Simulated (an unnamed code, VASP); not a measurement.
# Two plane-wave programs on MgCl2

```
Mg Cl
1.0
     3.51568    0.00000    0.00000
    -1.75784    3.04467    0.00000
     0.00000    0.00000   32.00000
Mg Cl
1 2
Cartesian
  0.0000 0.0000 16.0000
  0.0000 2.0298 17.5400
  0.0000 2.0298 14.4600
```

Alike in both runs: task single point; functional HSE06; dispersion D3(BJ); k mesh 6 × 6 × 1; occupations gaussian, width 0.02 eV; no spin polarisation.

|  | VASP | unnamed code |
| --- | --- | --- |
| version | VASP 6.6.1 | unnamed code |
| potentials or method | VASP PAW PBE potentials, release 64 (Mg, Cl) | scalar-relativistic, plane waves, PAW |
| plane-wave cutoff (eV) | 520 | 420 |
| valence electrons in the cell | 16 | 24 |

```tsv
	VASP	unnamed code	unnamed code less VASP
gap on the k mesh at the Fermi level (eV)	6.19	6.21	+0.019
least direct gap on the mesh (eV)	6.19	6.21	+0.019
rms of the force components (eV/Å)	0.090	0.082	-0.0084
dispersion energy (meV/atom)	-182.7	-182.7	+0.03
```

Atom by atom the forces differ by 0.008 eV/Å (rms over components). The two sets of potentials don't hold the same shells in valence. The unnamed code warned: «stress_exchange_threshold_loose».

Caveats: the PAW data sets were made with another functional, which shifts forces and pressure a little (VASP).
